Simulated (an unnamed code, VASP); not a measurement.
# Cross-check of YNiO2 (infinite layer prototype) between VASP and the unnamed code

Aim: how closely do two programs agree when they are given the same cell, functional and k mesh? The cell is invented: As first built, before any earlier steps moved the atoms or strained the cell (in the runner's words): infinite layer prototype, lattice guessed from radii. It may not be a known or stable phase. The two relaxations start from unlike cells of this crystal (the structure described is the unnamed code's start), so only their ends are compared.

Program: the unnamed code. Level of theory: plane waves, with VASP 6.6.1 beside it; PBEsol, DFT+U. Results are calculated unless marked as measured.

### Step 1. Starting point

The structure is tetragonal, space group P4/mmm (No. 123). Conventional cell: a = 3.920 Å, b = 3.920 Å, c = 3.200 Å, α = 90.00°, β = 90.00°, γ = 90.00°. Y has 8 O at 2.53 Å nearest. Nearest to Ni lie 4 O at 1.96 Å. Nearest to O lie 2 Ni at 1.96 Å and 4 Y at 2.53 Å. As first built, before any earlier steps moved the atoms or strained the cell (in the runner's words): infinite layer prototype, lattice guessed from radii. Farther neighbours and most contacts between anions are not listed.

### Step 2. The unnamed code: relaxation of cell and atoms, PBEsol, DFT+U

The unnamed code runs on its default PAW (the set named soft_2) files.

The relaxed volume is the usual yardstick between codes: in a stiff, nearly cubic crystal its relative difference is about their pressure difference at one cell divided by the bulk modulus.

File input.yaml:

```yaml
crystal:
  lattice:
    - [3.92, 0.0, 0.0]
    - [0.0, 3.92, 0.0]
    - [0.0, 0.0, 3.2]
  atoms:
    - { symbol: "Y", position: [0.5, 0.5, 0.5] }
    - { symbol: Ni, position: [0.0, 0.0, 0.0], spin: 2.0 }
    - { symbol: O, position: [0.5, 0.0, 0.0] }
    - { symbol: O, position: [0.0, 0.5, 0.0] }
magnetization:
  spin_polarized: true
kpoints:
  mp_grid: { grid: [6, 6, 7] }
hamiltonian:
  xc: pbesol
  hubbard:
    sites: [{ species: Ni, l: d, u_eff: 5.4 }]
    projectors: ortho-atomic
scf:
  occupations: { method: fermi_dirac, width: 0.05 }
output: {}
relax:
  cell: {}
  max_steps: 40
```

Command:

```bash
dft run input.yaml --threads 4 --pin off --max-ram 8192MiB --backend cpu --events-out ev --progress --plain --runs-dir out
```

Numbers of over 12 decimals in the logs are rounded to 6 here.

Output:

```text
Engine: dft, aarch64-unknown-linux-gnu
Pseudopotentials: kind: paw
Pseudopotential: Y, paw, valence charge 11, recommended cutoff 420 eV (normal), Y.paw
Pseudopotential: Ni, paw, valence charge 18, recommended cutoff 420 eV (normal), Ni.paw
Pseudopotential: O, paw, valence charge 6, recommended cutoff 420 eV (normal), O.paw
Functional definition: PBEsol
  exchange = pbesol_x
  correlation = pbesol_c
Crystal: 4 atoms, lattice volume = 49.172 Å³
Basis set: ecut = 420 eV, 995 PW (Γ), exchange–correlation on 54×54×48 points (8 copies of the dense FFT grid, shifted against one another)
Bands: 26, of which v1, the nominal top of the filled ones, is band 21 counted from 1 (20 counted from 0)
Symmetry: 16 space group operations
Space group: P4/mmm (ITA 123), of the structure as read, at distance tolerance 3.7e-5 Å
Magnetic group: BNS 123.339 (UNI 999), of the structure as read, at distance tolerance 3.7e-5 Å
k-points: 40 of 252
Non-local potential: Y, projectors of the file, l = 0: 3, l = 1: 2, l = 2: 2, l = 3: 1
Non-local potential: Ni, projectors of the file, l = 0: 3, l = 1: 2, l = 2: 3, l = 3: 1
Non-local potential: O, projectors of the file, l = 0: 2, l = 1: 2, l = 2: 1
PAW form: soft (Blöchl's): semilocal exchange-correlation on the pseudo side does not see the compensation charge
PAW frozen core: Y, regenerated for the run's functional, and the local potential with it (the file was generated under x = pbe(κ = 0.804, μ = 0.219515), c = pbe(β = 0.066725))
PAW frozen core: Ni, regenerated for the run's functional, and the local potential with it (the file was generated under x = pbe(κ = 0.804, μ = 0.219515), c = pbe(β = 0.066725))
PAW frozen core: O, regenerated for the run's functional, and the local potential with it (the file was generated under x = pbe(κ = 0.804, μ = 0.219515), c = pbe(β = 0.066725))
PAW one-centre angular grid: Y, 590 points (default); XC on 64 Gauss nodes
PAW one-centre angular grid: Ni, 590 points (default); XC on 64 Gauss nodes
PAW one-centre angular grid: O, 110 points (default); XC on 64 Gauss nodes
Initial density: superposition of atomic densities (chi_scale 0.1, normalization cell, long waves kept (reshape's long-wave potential 0.00 eV rms))
Starting moments: Σ|m| = 2 μB on 1 of 4 sites
Initial wavefunctions: pseudopotential atomic-orbital guess
Functional: x = pbesol(κ = 0.804, μ = 0.123457), c = pbesol(β = 0.046)
SCF iter   1: F=—  HF=-10725.646928 eV  |F-HF|=—  |Δ(HF+E_count)|=         —  Δρ=2.31e-1 (↑5.25e-2 ↓2.31e-1)  dr2=2.56e1  dr2_m=5.02e0  M=0.484 μB ∫|m|=0.566 μB  β_m=0.30  ethr=3.10e-3  ⟨swp⟩=5.5  Hψ=7507  notcnv=0
preconditioner: auto → Resta (q_TF=auto, 2.647 Å⁻¹)  ε∞=5.7  [insulator: Δε(μ)=0.164 eV  Ē_g=13.610 eV  σ=0.050 eV  W_gap=0.64  n_scr=18 (ndim 8)  ℏωp=29.5 eV  f_vac=0.000  D(μ)=0.42/eV (n_scr^D=0)  ε∞_Penn≈5.7]
spin=Collinear: Resta preconditioning applied to the charge; magnetization (m = ρ↑ − ρ↓) channel mixes plain (no charge-response kernel on spin).
SCF iter   2: F=—  HF=-10722.626797 eV  |F-HF|=—  |Δ(HF+E_count)|=    3.02e0  Δρ=5.41e-2 (↑5.41e-2 ↓4.94e-2)  dr2=5.94e-1  dr2_m=6.89e-1  M=0.868 μB ∫|m|=1.079 μB  β_m=0.30  ethr=3.10e-3  ⟨swp⟩=3.3  Hψ=5367  notcnv=0  defer=79
preconditioner: auto → Kerker (q_TF=auto, 2.647 Å⁻¹)  [metal: Δε(μ)=0.030 eV  Ē_g=13.010 eV  σ=0.050 eV  W_gap=0.15  n_scr=18 (ndim 8)  ℏωp=29.5 eV  f_vac=0.000  D(μ)=0.98/eV (n_scr^D=4)]
spin=Collinear: Kerker preconditioning applied to the charge; magnetization (m = ρ↑ − ρ↓) channel mixes plain (no charge-response kernel on spin).
SCF iter   3: F=—  HF=-10722.924437 eV  |F-HF|=—  |Δ(HF+E_count)|=   2.98e-1  Δρ=4.98e-2 (↑2.20e-2 ↓4.98e-2)  dr2=6.16e-1  dr2_m=4.44e-1  M=0.896 μB ∫|m|=1.025 μB  β_m=0.30  ethr=1.45e-3  ⟨swp⟩=2.6  Hψ=4724  notcnv=0  defer=44
SCF iter   4: F=—  HF=-10723.095335 eV  |F-HF|=—  |Δ(HF+E_count)|=   1.71e-1  Δρ=2.57e-2 (↑2.01e-2 ↓2.57e-2)  dr2=9.69e-2  dr2_m=1.94e-1  M=0.922 μB ∫|m|=1.060 μB  β_m=1.00  ethr=1.45e-3  ⟨swp⟩=2.0  Hψ=3030  notcnv=0  defer=44
SCF iter   5: F=—  HF=-10723.256608 eV  |F-HF|=—  |Δ(HF+E_count)|=   1.61e-1  Δρ=6.87e-3 (↑5.11e-3 ↓6.87e-3)  dr2=3.95e-2  dr2_m=9.37e-4  M=0.917 μB ∫|m|=1.069 μB  β_m=1.00  ethr=2.36e-4  ⟨swp⟩=2.6  Hψ=4261  notcnv=0  defer=48
SCF iter   6: F=—  HF=-10723.385107 eV  |F-HF|=—  |Δ(HF+E_count)|=   1.28e-1  Δρ=3.78e-3 (↑3.78e-3 ↓2.17e-3)  dr2=1.01e-2  dr2_m=6.16e-4  M=0.908 μB ∫|m|=1.047 μB  β_m=0.30  ethr=9.63e-5  ⟨swp⟩=2.0  Hψ=2942  notcnv=0  defer=49
SCF iter   7: F=—  HF=-10723.450519 eV  |F-HF|=—  |Δ(HF+E_count)|=   6.54e-2  Δρ=2.65e-3 (↑1.59e-3 ↓2.65e-3)  dr2=1.06e-3  dr2_m=1.47e-3  M=0.903 μB ∫|m|=1.029 μB  β_m=0.30  ethr=2.46e-5  ⟨swp⟩=1.6  Hψ=2500  notcnv=0  defer=53
[...]
SCF iter  14: F=—  HF=-10723.659221 eV  |F-HF|=—  |Δ(HF+E_count)|=   1.10e-3  Δρ=1.17e-3 (↑9.36e-4 ↓1.17e-3)  dr2=1.63e-5  dr2_m=4.62e-4  M=0.883 μB ∫|m|=0.951 μB  β_m=0.30  ethr=6.54e-8  ⟨swp⟩=2.1  Hψ=3277  notcnv=0  defer=58
SCF iter  15: F=—  HF=-10723.659848 eV  |F-HF|=—  |Δ(HF+E_count)|=   6.27e-4  Δρ=8.94e-4 (↑8.94e-4 ↓8.84e-4)  dr2=5.06e-7  dr2_m=3.31e-4  M=0.882 μB ∫|m|=0.949 μB  β_m=0.30  ethr=3.98e-8  ⟨swp⟩=2.0  Hψ=3404  notcnv=0  defer=58
Mixer restart at iter 15: flushing history
spin-set hold released at iteration 15 (site moments' squared step at or under half its running peak, from the soft ceiling on): the magnetisation degrees of freedom join the quasi-Newton model from the next iteration; the mixer history was flushed
[...]
SCF 1 converged in 21 iterations: F = -10723.660751 eV  dr2 = 3.79e-9
Symmetry: 1 space group operations
k-points: 128 of 252 (time reversal used)
[...]
preconditioner: auto → Resta (q_TF=auto, 2.679 Å⁻¹)  ε∞=5.8  [insulator: Δε(μ)=0.144 eV  Ē_g=13.974 eV  σ=0.050 eV  W_gap=0.56  n_scr=18 (ndim 8)  ℏωp=30.6 eV  f_vac=0.000  D(μ)=0.21/eV (n_scr^D=0)  ε∞_Penn≈5.8]
spin=Collinear: Resta preconditioning applied to the charge; magnetization (m = ρ↑ − ρ↓) channel mixes plain (no charge-response kernel on spin).
[...]
preconditioner: auto → Kerker (q_TF=auto, 2.679 Å⁻¹)  [metal: Δε(μ)=0.015 eV  Ē_g=13.438 eV  σ=0.050 eV  W_gap=0.08  n_scr=18 (ndim 8)  ℏωp=30.6 eV  f_vac=0.000  D(μ)=0.94/eV (n_scr^D=4)]
spin=Collinear: Kerker preconditioning applied to the charge; magnetization (m = ρ↑ − ρ↓) channel mixes plain (no charge-response kernel on spin).
[...]
SCF iter   6: F=—  HF=-10722.362004 eV  |F-HF|=—  |Δ(HF+E_count)|=         —  Δρ=2.69e-3 (↑1.06e-3 ↓2.69e-3)  dr2=1.62e-3  dr2_m=1.06e-3  M=0.876 μB ∫|m|=0.948 μB  β_m=1.00  ethr=9.73e-5  ⟨swp⟩=2.3  Hψ=10452  notcnv=0  defer=174
Mixer restart at iter 6: flushing history
SCF iter   7: F=—  HF=-10723.662527 eV  |F-HF|=—  |Δ(HF+E_count)|=    1.30e0  Δρ=3.26e-3 (↑2.69e-3 ↓3.26e-3)  dr2=1.02e-2  dr2_m=8.36e-5  M=0.883 μB ∫|m|=0.942 μB  β_m=0.77  ethr=1.22e-4  ⟨swp⟩=2.3  Hψ=8987  notcnv=0  defer=191
SCF iter   8: F=—  HF=-10723.665356 eV  |F-HF|=—  |Δ(HF+E_count)|=   2.83e-3  Δρ=5.12e-3 (↑5.12e-3 ↓4.17e-3)  dr2=2.19e-2  dr2_m=2.14e-4  M=0.875 μB ∫|m|=0.937 μB  β_m=0.52  ethr=2.48e-5  ⟨swp⟩=2.0  Hψ=14109  notcnv=0  defer=192  recentre
SCF iter   9: F=—  HF=-10723.660760 eV  |F-HF|=—  |Δ(HF+E_count)|=   4.60e-3  Δρ=5.89e-4 (↑2.38e-4 ↓5.89e-4)  dr2=2.43e-4  dr2_m=2.56e-5  M=0.880 μB ∫|m|=0.939 μB  β_m=0.66  ethr=2.48e-5  ⟨swp⟩=2.0  Hψ=13421  notcnv=0  defer=192
SCF iter  10: F=—  HF=-10723.660751 eV  |F-HF|=—  |Δ(HF+E_count)|=   9.05e-6  Δρ=1.61e-4 (↑1.61e-4 ↓1.47e-4)  dr2=2.86e-5  dr2_m=2.82e-6  M=0.880 μB ∫|m|=0.937 μB  β_m=0.68  ethr=5.93e-7  ⟨swp⟩=2.1  Hψ=8314  notcnv=0  defer=192
SCF iter  11: F=—  HF=-10723.660752 eV  |F-HF|=—  |Δ(HF+E_count)|=   1.33e-6  Δρ=1.14e-4 (↑1.14e-4 ↓8.26e-5)  dr2=1.12e-5  dr2_m=3.17e-7  M=0.880 μB ∫|m|=0.936 μB  β_m=0.84  ethr=6.98e-8  ⟨swp⟩=2.2  Hψ=9492  notcnv=0  defer=192
SCF iter  12: F=—  HF=-10723.660751 eV  |F-HF|=—  |Δ(HF+E_count)|=   1.36e-6  Δρ=2.02e-5 (↑2.02e-5 ↓1.04e-5)  dr2=2.12e-7  dr2_m=2.81e-8  M=0.880 μB ∫|m|=0.936 μB  β_m=0.82  ethr=2.74e-8  ⟨swp⟩=2.4  Hψ=9028  notcnv=0  defer=192
SCF iter  13: F=—  HF=-10723.660751 eV  |F-HF|=—  |Δ(HF+E_count)|=   1.71e-7  Δρ=1.46e-5 (↑1.46e-5 ↓1.22e-5)  dr2=2.19e-7  dr2_m=4.41e-9  M=0.880 μB ∫|m|=0.936 μB  β_m=0.91  ethr=5.16e-10  ⟨swp⟩=2.3  Hψ=9932  notcnv=0  defer=192
SCF iter  14: F=-10723.660751 eV  HF=-10723.660751 eV  |F-HF|=2.40e-10  |Δ(HF+E_count)|=   2.16e-8  Δρ=2.76e-6 (↑1.46e-6 ↓2.76e-6)  dr2=4.25e-9  dr2_m=5.43e-10  M=0.880 μB ∫|m|=0.936 μB  ethr=2.44e-10  ⟨swp⟩=1.3  Hψ=15758  notcnv=0
SCF 2 converged in 14 iterations: F = -10723.660751 eV  dr2 = 4.25e-9
a single-point calculation of the run's input, under the relaxation's own `scf.mixing.negative_modes` where the relaxation goes by `scf.lower_state_search: light` itself or types `scf.max_iter`, was made at the relaxed geometry, from the atoms, with one SCF from other starting moments behind it, in 35 SCF iterations in all. It converged +0.0 meV from the relaxation's final energy, with moments (0.00, 0.83, 0.01, 0.01 [...]
SCF converged after 8 iterations
Magnetization: 0.8799 μB (20.9399 up, 20.0601 down)
Absolute magnetization: 0.9344 μB (∫|ρ↑−ρ↓|, with the PAW one-centre terms)
Spin contamination: 0.0265 ħ² per cell (⟨S²⟩ above its minimum at these occupations)
Per-site moments (μB) at R_I (Å): [(-0.000533034, 1.016759), (0.826258, 0.796368), (0.011893, 0.796368), (0.011893, 0.796368)]
Free energy (F): -10723.660751 eV
Harris-Foulkes:  -10723.660751 eV  (|F-HF|=1.82e-12)
Internal energy: -10723.655470 eV  (E = F + TS)
E sigma→0 (E₀):  -10723.658110 eV
Entropy (-TS):   -0.005281 eV (-1.320 meV/atom)
Fermi energy:    14.622971 eV
--- Per-component energies (eV) ---
  E_band       = -378.930030
  E_kinetic    = 940.130904
  E_local      = -5395.078070  (includes V_loc(G=0)·N_el)
  E_nonlocal   = 797.389352
  E_hartree    = 2229.391590
  E_xc         = -402.822575
  E_vxc        = -495.830254  (∫ρ·V_xc dr)
  E_hubbard    = 1.360349  (on-site DFT+U / exact-exchange correction)
  E_vhub       = -20.952240  (the Hubbard potential's part of the band-sum identity)
  E_paw        = -4681.158133  (= ΣΔE_a)
  E_vpaw       = -663.378245  (= ΣTr[D̂ρ^β])
  E_aug_tail   = 0.005425  (compensation charges beyond the density's cutoff)
  E_ewald      = -4213.290949
  E_core_change = 0.416637  (= ΣΔE_core)
  E_smearing   = -0.005281  (= −TS)
  E_closure    = -0.000000  (closes the sum)
  Σ components = -10723.660751   (vs F -10723.660751, Δ=0.00e0)
--- Forces (eV/Å), atoms counted from 1 ---
  atom   1  Y     -0.00000000    -0.00000000     0.00000000
  atom   2  Ni     0.00000000    -0.00000000    -0.00000000
  atom   3  O      0.00000000    -0.00000000    -0.00000000
  atom   4  O      0.00000000     0.00000000    -0.00000000
  max |Σ_I F_I| component: 6.76e-29 eV/Å
--- Stress (GPa, compression-positive) ---
       -0.008251       0.000000       0.000000
        0.000000      -0.008251       0.000000
        0.000000       0.000000      -0.014817
  P = ⅓ Tr σ = -0.0104 GPa (-0.104 kbar)
--- Relaxed structure (6 steps of the walk, 5 accepted, 2 SCFs on fresh bases) ---
  F+E_penalty+E_count = -10723.66075067 eV   max|allowed force component| = 8.959e-29 eV/Å   (the final SCF, on the basis selected at the relaxed cell)
  cell:  # Å, volume = 45.6938 Å³
    - [3.861177, 0, 0.0]
    - [0, 3.861177, 0.0]
    - [0.0, 0.0, 3.064907]
  atoms:
    - { symbol: Y, position: [0.5, 0.5, 0.500000] }
    - { symbol: Ni, position: [0, 0, 0.0] }
    - { symbol: O, position: [0.5, 0, 0.0] }
    - { symbol: O, position: [0, 0.5, 0.0] }
```

Run time: 34 s. Hardware: 4 threads of Arm Neoverse V1, shared host; peak memory 0.66 GiB.

Reading the cycles: dr2 is the Hartree energy of the density residual (eV), the measure of convergence; HF is the Harris–Foulkes estimate of the energy, which meets the free energy F at convergence.

(Continued in part 2 of 2.)

[Lines on the potential files, build, host, timing and source positions are cut from VASP's logs without a mark.]

[Logs are printed without paths, hosts, clocks, repeated set-up lines and the standing remarks that a program may print on its own settings, such as how far it seeks lower states.]

[Hosts, paths, dates, database ids (printed as entryN), source tags and the programs' standing remarks are cut or masked in the printed files.]

[VASP runs that did not converge can be left out without a line of their own.]
